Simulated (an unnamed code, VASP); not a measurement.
# W2CO2 in two plane-wave programs

One calculation is typed for both programs; each brings its own data sets. How far apart do they land? The structure shown is the end of the unnamed-code relaxation below.

Method: plane waves, with VASP 6.6.1 beside it; PBE, in the unnamed code.

### Step 1. Set-up

The cell holds 10 atoms: 2 C, 4 W and 4 O. Cell: a = 3.244 Å, b = 5.213 Å, c = 32.600 Å, α = 90.0°, β = 90.0°, γ = 90.0°. It derives from W2CO2. Vacuum lies along c.

### Step 2. The unnamed code: relaxation, PBE

The unnamed code runs on its PAW soft_1 files.

This run makes the geometry at which the two programs are then compared.

The input, input.yaml:

```yaml
crystal:
  lattice:
    - [3.1120564748, 0.0, 0.0]
    - [-1.0e-10, 5.3902399304, 0.0]
    - [0.0, 0.0, 32.6]
  atoms:
    - { symbol: C, position: [-0.0257064744, 0.0, 0.3067484663] }
    - { symbol: C, position: [0.5257064744, 0.5, 0.3067484663] }
    - { symbol: W, position: [0.0226739576, 0.3333333333, 0.3406406811] }
    - { symbol: W, position: [0.4773260424, 0.8333333333, 0.3406406811] }
    - { symbol: W, position: [0.4773260424, 0.1666666667, 0.2728562514] }
    - { symbol: W, position: [1.0226739576, 0.6666666667, 0.2728562514] }
    - { symbol: O, position: [0.5088079146, 0.1666666667, 0.3754383219] }
    - { symbol: O, position: [0.9911920854, 0.6666666667, 0.3754383219] }
    - { symbol: O, position: [-0.0088079146, 0.3333333333, 0.2380586107] }
    - { symbol: O, position: [0.5088079146, 0.8333333333, 0.2380586107] }
  periodic: [true, true, false]
kpoints:
  mp_grid: { grid: [12, 8, 1] }
hamiltonian:
  xc: pbe
  pseudopotentials: { kind: paw, paw: { folder: soft_1 } }
scf:
  occupations: { method: methfessel_paxton, width: 0.2 }
output:
  forces: true
  stress: true
  eigenvalues: true
  write_density: true
  write_potential: true
  elf: true
  volumetric_format: npy
relax:
  adjacent_minimum: "off"
  f_tol: 0.002
  max_steps: 120
  cell: { stress_2d_tol: 0.005 }
```

The run is started by

```sh
$ dft run input.yaml --threads 4 --pin off --max-ram 16384MiB --backend cpu --events-out ev --progress --plain --runs-dir out
```

Numbers of over 12 decimals in the logs are rounded to 6 here.

Log:

```text
Engine: dft, aarch64-unknown-linux-gnu
Pseudopotentials: kind: paw
Pseudopotential: C, paw, valence charge 4, recommended cutoff 420 eV (normal), soft_1/C.paw
Pseudopotential: W, paw, valence charge 14, recommended cutoff 420 eV (normal), soft_1/W.paw
Pseudopotential: O, paw, valence charge 6, recommended cutoff 420 eV (normal), soft_1/O.paw
Functional definition: PBE
  parameter kappa = 0.804
  parameter beta = 0.066725
  exchange = pbe_x(kappa = kappa, mu = beta*pi^2/3)
  correlation = pbe_c(beta = beta)
Crystal: 10 atoms, lattice volume = 546.856 Å³
Basis set: ecut = 420 eV, 10693 PW (Γ), exchange–correlation on 48×80×450 points (8 copies of the dense FFT grid, shifted against one another)
Bands: 54, of which v1, the nominal top of the filled ones, is band 44 counted from 1 (43 counted from 0)
Symmetry: 4 space group operations
Space group: P2/c (ITA 13), of the structure as read, at distance tolerance 8.2e-5 Å
k-points: 35 of 96
Non-local potential: C, projectors of the file, l = 0: 2, l = 1: 2, l = 2: 1
Non-local potential: W, projectors of the file, l = 0: 3, l = 1: 2, l = 2: 2, l = 3: 1
Non-local potential: O, projectors of the file, l = 0: 2, l = 1: 2, l = 2: 1
PAW form: soft (Blöchl's): semilocal exchange-correlation on the pseudo side does not see the compensation charge
PAW one-centre angular grid: C, 110 points (default); XC on 64 Gauss nodes
PAW one-centre angular grid: W, 590 points (default); XC on 64 Gauss nodes
PAW one-centre angular grid: O, 110 points (default); XC on 64 Gauss nodes
Initial density: superposition of atomic densities (neutral atoms: chi_scale 0, normalization atom)
Initial wavefunctions: pseudopotential atomic-orbital guess
Functional: x = pbe(κ = 0.804, μ = 0.219515), c = pbe(β = 0.066725)
SCF iter   1: F=—  HF=-44325.037770 eV  |F-HF|=—  |Δ(HF+E_count)|=         —  Δρ=7.98e-2  dr2=4.25e1  ethr=3.10e-3  ⟨swp⟩=11.9  Hψ=12703  notcnv=0
preconditioner: auto → LDOS  [metal: Δε(μ)=0.027 eV  Ē_g=10.962 eV  σ=0.200 eV  W_gap=0.11  n_scr=54 (ndim 8)  ℏωp=11.9 eV  f_vac=0.769  D(μ)=2.27/eV (n_scr^D=8)  β→1.0]
SCF iter   2: F=—  HF=-44325.309591 eV  |F-HF|=—  |Δ(HF+E_count)|=   2.72e-1  S|Δr|=    0.00e0  Δρ=1.06e-1  dr2=6.07e1  ethr=3.10e-3  ⟨swp⟩=5.9  Hψ=7135  notcnv=0  defer=101
SCF iter   3: F=—  HF=-44314.047831 eV  |F-HF|=—  |Δ(HF+E_count)|=    1.13e1  S|Δr|=    0.00e0  Δρ=1.06e-2  dr2=2.57e-1  ethr=3.10e-3  ⟨swp⟩=5.3  Hψ=6452  notcnv=0  defer=58
SCF iter   4: F=—  HF=-44314.030739 eV  |F-HF|=—  |Δ(HF+E_count)|=   1.71e-2  S|Δr|=    0.00e0  Δρ=2.07e-3  dr2=4.60e-2  ethr=2.92e-4  ⟨swp⟩=3.1  Hψ=5006  notcnv=0  defer=60
SCF iter   5: F=—  HF=-44314.021768 eV  |F-HF|=—  |Δ(HF+E_count)|=   8.97e-3  S|Δr|=    0.00e0  Δρ=1.02e-3  dr2=7.25e-3  ethr=5.23e-5  ⟨swp⟩=3.5  Hψ=4328  notcnv=0  defer=60
SCF iter   6: F=—  HF=-44314.021046 eV  |F-HF|=—  |Δ(HF+E_count)|=   7.22e-4  S|Δr|=    0.00e0  Δρ=3.48e-4  dr2=1.12e-3  ethr=8.24e-6  ⟨swp⟩=3.2  Hψ=3840  notcnv=0  defer=60
SCF iter   7: F=—  HF=-44314.020901 eV  |F-HF|=—  |Δ(HF+E_count)|=   1.45e-4  S|Δr|=    0.00e0  Δρ=8.30e-5  dr2=5.58e-5  ethr=1.27e-6  ⟨swp⟩=3.5  Hψ=4009  notcnv=0  defer=60
SCF iter   8: F=—  HF=-44314.020843 eV  |F-HF|=—  |Δ(HF+E_count)|=   5.81e-5  S|Δr|=    0.00e0  Δρ=1.92e-5  dr2=1.51e-6  ethr=6.34e-8  ⟨swp⟩=3.5  Hψ=4496  notcnv=0  defer=58
SCF iter   9: F=—  HF=-44314.020846 eV  |F-HF|=—  |Δ(HF+E_count)|=   2.99e-6  S|Δr|=    0.00e0  Δρ=6.40e-6  dr2=4.13e-7  ethr=1.72e-9  ⟨swp⟩=3.9  Hψ=4683  notcnv=0  defer=58
iter 10 did not close the SCF: its close was put off until two iterations running show no level that it waits for move by more than its bar (scf_convergence_deferred on its scf_iter line)
[...]
SCF 1 converged in 12 iterations: F = -44314.020846 eV  dr2 = 1.82e-11
  greatest PAW one-centre occupation: 0.999 electrons in one spin orbital (limit 2), on the W atom at site 5 (counted from 0), in its partial waves of l = 0
[...]
SCF iter   5: F=-44314.100784 eV  HF=-44314.100784 eV  |F-HF|=1.02e-10  |Δ(HF+E_count)|=  9.17e-10  S|Δr|=    0.00e0  Δρ=4.08e-8  dr2=5.57e-12  ethr=1.00e-12  ⟨swp⟩=13.1  Hψ=15914  notcnv=0
SCF 17 converged in 5 iterations: F = -44314.100784 eV  dr2 = 5.57e-12
relax step  17: F+E_penalty+E_count = -44314.10078446 eV  Δ(F+E_penalty+E_count) = +1.721e-6 eV  max|allowed force component| = 7.535e-5 eV/Å  Δτ_max = 0.0002 Å  P = -0.000 N/m  Ω = 551.311 Å³  energy of the carried Pulay correction = -2.243e-6 eV  fix = [c, alpha, beta]  reactions: c +0.000 N/m; alpha +0.000 N/m/rad  (5 SCF iters, dr2 threshold 4.46e-11 eV, accepted)
iter 1 solved again at ethr=2.21e-7 eV; its pass at ethr=3.10e-3 eV (dr2=1.94e-4 eV) is discarded
SCF iter   1: F=—  HF=-44314.100727 eV  |F-HF|=—  |Δ(HF+E_count)|=         —  Δρ=9.67e-7  dr2=8.05e-9  ethr=2.21e-7  ⟨swp⟩=7.3  Hψ=23536  notcnv=0
eigensolver tolerance schedule: the retry pair's looser diagonalisation over-reported the residual by 24145.72 of it (diagonalisation noise at an unbounded share of the residual, at the tolerance the schedule requests for it); recorded, not acted on — ethr = c·dr2/N_el stays at c = 1.0e-1
SCF iter   2: F=—  HF=-44314.100784 eV  |F-HF|=—  |Δ(HF+E_count)|=   5.68e-5  S|Δr|=    0.00e0  Δρ=1.32e-6  dr2=2.51e-8  ethr=9.15e-12  ⟨swp⟩=7.5  Hψ=9793  notcnv=0
SCF iter   3: F=—  HF=-44314.100784 eV  |F-HF|=—  |Δ(HF+E_count)|=   1.08e-8  S|Δr|=    0.00e0  Δρ=5.80e-7  dr2=2.63e-9  ethr=9.15e-12  ⟨swp⟩=3.8  Hψ=4565  notcnv=0
SCF iter   4: F=—  HF=-44314.100784 eV  |F-HF|=—  |Δ(HF+E_count)|=  3.86e-10  S|Δr|=    0.00e0  Δρ=3.92e-7  dr2=1.49e-9  ethr=2.99e-12  ⟨swp⟩=1.4  Hψ=2076  notcnv=0
SCF iter   5: F=—  HF=-44314.100784 eV  |F-HF|=—  |Δ(HF+E_count)|=  1.53e-10  S|Δr|=    0.00e0  Δρ=1.09e-7  dr2=7.46e-11  ethr=1.70e-12  ⟨swp⟩=3.0  Hψ=3565  notcnv=0
SCF iter   6: F=—  HF=-44314.100784 eV  |F-HF|=—  |Δ(HF+E_count)|=    0.00e0  S|Δr|=    0.00e0  Δρ=1.02e-7  dr2=9.54e-11  ethr=8.48e-14 (applied; sched 1.00e-12)  ⟨swp⟩=3.3  Hψ=4493  notcnv=0
SCF iter   7: F=—  HF=-44314.100784 eV  |F-HF|=—  |Δ(HF+E_count)|=  3.64e-11  S|Δr|=    0.00e0  Δρ=4.18e-8  dr2=1.59e-11  ethr=1.08e-13 (applied; sched 1.00e-12)  ⟨swp⟩=2.3  Hψ=2695  notcnv=0
SCF iter   8: F=-44314.100784 eV  HF=-44314.100784 eV  |F-HF|=1.38e-10  |Δ(HF+E_count)|=  5.09e-11  S|Δr|=    0.00e0  Δρ=6.43e-9  dr2=3.49e-13  ethr=1.00e-12  ⟨swp⟩=11.6  Hψ=14467  notcnv=0
SCF 18 converged in 8 iterations: F = -44314.100784 eV  dr2 = 3.49e-13
relax step  18: F+E_penalty+E_count = -44314.10078428 eV  Δ(F+E_penalty+E_count) = +1.854e-7 eV  max|allowed force component| = 7.548e-5 eV/Å  Δτ_max = 0.0000 Å  P = -0.000 N/m  Ω = 551.311 Å³  fix = [c, alpha, beta]  reactions: c +0.000 N/m; alpha +0.000 N/m/rad  stress off target by 5.11e-4 N/m on what of the cell is left free  SCF on the basis re-selected at this cell (its energy is not comparable with the rows above)  (8 SCF iters)
basis re-selected at this cell: Δ(F+E_penalty+E_count) = +1.854e-7 eV, ΔP = -0.000 N/m vs the last step (what re-selecting the basis moved, of the pressure what is left beyond the Pulay correction that the steps carried, after the strain that the cell walked since its last selection, with what the two solves' SCF thresholds leave and, on support functions, any second-order correction that the steps lacked; it is no m [...]
SCF converged after 8 iterations
Stability not checked: this state was not tested for a lower state beside it, because cold or Methfessel-Paxton smearing, or corrected tetrahedra, fill the levels in a way that the test cannot read (fill_not_monotonic; see scf.lower_state_search)
Free energy (F): -44314.100784 eV
Harris-Foulkes:  -44314.100784 eV  (|F-HF|=1.38e-10)
Internal energy: -44314.096943 eV  (E = F + TS)
E sigma→0 (E₀):  -44314.099824 eV
Entropy (-TS):   -0.003842 eV (-0.384 meV/atom)
Fermi energy:    -5.825416 eV
--- Per-component energies (eV) ---
  E_band       = -2489.723254
  E_kinetic    = 2531.643858
  E_local      = -268616.323546  (includes V_loc(G=0)·N_el)
  E_nonlocal   = 154.015870
  E_hartree    = 132839.313591
  E_xc         = -1449.974737
  E_vxc        = -1405.225767  (∫ρ·V_xc dr)
  E_paw        = -35158.470558  (= ΣΔE_a)
  E_vpaw       = -832.464522  (= ΣTr[D̂ρ^β])
  E_aug_tail   = 0.003600  (compensation charges beyond the density's cutoff)
  E_ewald      = 125385.694978
  E_smearing   = -0.003842  (= −TS)
  E_closure    = -0.000000  (closes the sum)
  Σ components = -44314.100784   (vs F -44314.100784, Δ=0.00e0)
--- Forces (eV/Å), atoms counted from 1 ---
  atom   1  C     -0.00007020    -0.00000000     0.00000000
  atom   2  C      0.00007020     0.00000000     0.00000000
  atom   3  W      0.00000419     0.00007548    -0.00001221
  atom   4  W     -0.00000419     0.00007548    -0.00001221
  atom   5  W     -0.00000419    -0.00007548     0.00001221
  atom   6  W      0.00000419    -0.00007548     0.00001221
  atom   7  O      0.00003691    -0.00005452    -0.00007102
  atom   8  O     -0.00003691    -0.00005452    -0.00007102
  atom   9  O     -0.00003691     0.00005452     0.00007102
  atom  10  O      0.00003691     0.00005452     0.00007102
  max |Σ_I F_I| component: 0.00e0 eV/Å
--- 2D stress c σ (N/m, compression-positive) ---
        0.000456       0.000000       0.000000
        0.000000      -0.000511      -0.000000
        0.000000      -0.000000      -0.000000
  P = ½ c Tr σ = -0.0000 N/m
--- Band table (eV; the first three rows and the last of 35) ---
  k-point 0: bands = [... 40 lower, -8.3482, -8.2965, -7.8941, -6.9261, -5.6535, -5.1962, -4.9260, -4.6303, ... 6 higher]
  k-point 1: bands = [... 40 lower, -8.4181, -7.9402, -7.7574, -6.9269, -5.6859, -5.0517, -4.8590, -4.7339, ... 6 higher]
  k-point 2: bands = [... 40 lower, -8.3844, -7.8103, -7.5205, -6.9327, -5.6619, -5.0124, -4.7204, -4.6810, ... 6 higher]
  k-point 34: bands = [... 40 lower, -8.3712, -8.3712, -5.7619, -5.7619, -4.8715, -4.8715, -4.5497, -4.5497, ... 6 higher]
--- Relaxed structure (15 steps of the walk, 13 accepted, 3 SCFs on fresh bases) ---
  F+E_penalty+E_count = -44314.10078428 eV   max|allowed force component| = 7.548e-5 eV/Å   (the final SCF, on the basis selected at the relaxed cell)
  cell:  # Å, volume = 551.3105 Å³
    - [3.244362, 3.009478299799281e-11, 0]
    - [-4.835164776643092e-11, 5.212540, 0]
    - [0, 0, 32.6]
  atoms:
    - { symbol: C, position: [-0.042958, 0, 0.306748] }
    - { symbol: C, position: [0.542958, 0.5, 0.306748] }
    - { symbol: W, position: [0.043196, 0.338738, 0.340664] }
    - { symbol: W, position: [0.456804, 0.838738, 0.340664] }
    - { symbol: W, position: [0.456804, 0.161262, 0.272833] }
    - { symbol: W, position: [1.043196, 0.661262, 0.272833] }
    - { symbol: O, position: [0.517876, 0.173446, 0.374829] }
    - { symbol: O, position: [0.982124, 0.673446, 0.374829] }
    - { symbol: O, position: [-0.017876, 0.326554, 0.238667] }
    - { symbol: O, position: [0.517876, 0.826554, 0.238667] }
```

The job ended after 8.3 min (4 threads of Arm Neoverse V1, shared host; peak memory 1.5 GiB).

The column dr2 measures how far the density is from self-consistency, as an energy; F and HF (Harris–Foulkes) agree once it is small.

(Continued in part 2 of 2.)

[Lines on the potential files, build, host, timing and source positions are cut from VASP's logs without a mark.]

[Logs are printed without paths, hosts, clocks, repeated set-up lines and the standing remarks that a program may print on its own settings, such as how far it seeks lower states.]

[Hosts, paths, dates, database ids (printed as entryN), source tags and the programs' standing remarks are cut or masked in the printed files.]

[VASP runs that did not converge can be left out without a line of their own.]
